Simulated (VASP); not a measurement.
Method: PBE GGA, VASP's PBE PAW potentials (set 64) (plane waves; VASP).

VASP ran on this input.

KPOINTS:
```
k-points along high-symmetry lines
15
Line-mode
Reciprocal
  0.000000   0.000000   0.000000 ! GAMMA
  0.500000   0.000000   0.500000 ! X

  0.500000   0.000000   0.500000 ! X
  0.625000   0.250000   0.625000 ! U

  0.375000   0.375000   0.750000 ! K
  0.000000   0.000000   0.000000 ! GAMMA

  0.000000   0.000000   0.000000 ! GAMMA
  0.500000   0.500000   0.500000 ! L

  0.500000   0.500000   0.500000 ! L
  0.500000   0.250000   0.750000 ! W

  0.500000   0.250000   0.750000 ! W
  0.500000   0.000000   0.500000 ! X
```

INCAR:
```
# general
SYSTEM   =  NbC
PREC     =  Accurate
ENCUT    =  520   # plane-wave cut-off (eV)
LREAL    =  .False.
LASPH    =  .True.
ICHARG   =  11   # fixed density

# electronic loop
EDIFF    =  1E-7
NELM     =  100
ALGO     =  Normal
LMAXMIX  =  4   # l cut-off of mixed one-centre charges

# smearing
ISMEAR   =  0   # Gaussian
SIGMA    =  0.05   # width (eV)

# functional
GGA      =  PE

# output
LWAVE    =  .False.
LCHARG   =  .False.
LORBIT   =  11   # lm-projected
```

File POSCAR:
```
NbC
1
    0.0000000000     2.2413057010     2.2413057010
    2.2413057010    -0.0000000000     2.2413057010
    2.2413057010     2.2413057010    -0.0000000000
Nb C
1 1
Direct
  0.0000000000   0.0000000000   0.0000000000
  0.5000000000   0.5000000000   0.5000000000
```

POTCAR, in this order: Nb_sv C (PBE.64 set). Program: vasp_std. Read from the step before: CHGCAR.

The resulting files:

### OSZICAR
```
       N       E                     dE             d eps       ncg     rms          rms(c)
DAV:   1     0.153577477801E+03    0.15358E+03   -0.94160E+03  2160   0.143E+03
DAV:   2    -0.884900684993E+01   -0.16243E+03   -0.15608E+03  2412   0.495E+02
DAV:   3    -0.172791005733E+02   -0.84301E+01   -0.79136E+01  3288   0.907E+01
DAV:   4    -0.177093883061E+02   -0.43029E+00   -0.42619E+00  2980   0.199E+01
DAV:   5    -0.177414793587E+02   -0.32091E-01   -0.31910E-01  3584   0.430E+00
DAV:   6    -0.177421234083E+02   -0.64405E-03   -0.64189E-03  2972   0.497E-01
DAV:   7    -0.177421717126E+02   -0.48304E-04   -0.48300E-04  3296   0.641E-02
DAV:   8    -0.177421733792E+02   -0.16667E-05   -0.16656E-05  2716   0.993E-03
DAV:   9    -0.177421734722E+02   -0.92997E-07   -0.93135E-07  2084   0.235E-03
   1 F= -.17742173E+02 E0= -.17741523E+02  d E =-.130000E-02
```

File OUTCAR:
```
 val. band max:       11.8659379625   @ k =   0.5000   0.1071   0.6071

 cond. band min:      11.8908872137   @ k =   0.0357   0.0357   0.0357



 k-point     1 :       0.0000    0.0000    0.0000
  band No.  band energies     occupation
      1     -43.3254      2.00000
      2     -19.0379      2.00000
      3     -19.0379      2.00000
      4     -19.0379      2.00000
      5      -0.9556      2.00000
      6      11.1580      2.00000
      7      11.1580      2.00000
      8      11.1580      2.00000
      9      12.2324      0.00000
     10      12.2324      0.00000
     11      12.2324      0.00000
     12      12.7971      0.00000

 k-point     2 :       0.0357    0.0000    0.0357
  band No.  band energies     occupation
      1     -43.3237      2.00000
      2     -19.0481      2.00000
      3     -19.0414      2.00000
      4     -19.0414      2.00000
      5      -0.9129      2.00000
      6      11.0470      2.00000
      7      11.0470      2.00000
      8      11.1058      2.00000
      9      11.4394      2.00000
     10      12.4014      0.00000
     11      12.4015      0.00000
     12      12.8151      0.00000

 k-point     3 :       0.0714    0.0000    0.0714
  band No.  band energies     occupation
      1     -43.3186      2.00000
      2     -19.0778      2.00000
      3     -19.0518      2.00000
      4     -19.0518      2.00000
      5      -0.7877      2.00000
      6      10.4577      2.00000
      7      10.8320      2.00000
      8      10.8320      2.00000
      9      10.9564      2.00000
     10      12.7875      0.00000
     11      12.7876      0.00000
     12      12.8653      0.00000

 k-point     4 :       0.1071    0.0000    0.1071
  band No.  band energies     occupation
      1     -43.3106      2.00000
      2     -19.1252      2.00000
      3     -19.0685      2.00000
      4     -19.0685      2.00000
      5      -0.5903      2.00000
      6       9.5335      2.00000
      7      10.6275      2.00000
...
```

The density is held fixed in this step, so its total energy and stress have no physical meaning.

The compound is NbC in the rock salt structure. It was relaxed first. The electron count is odd and the run is not spin-polarised, which forces a metal.
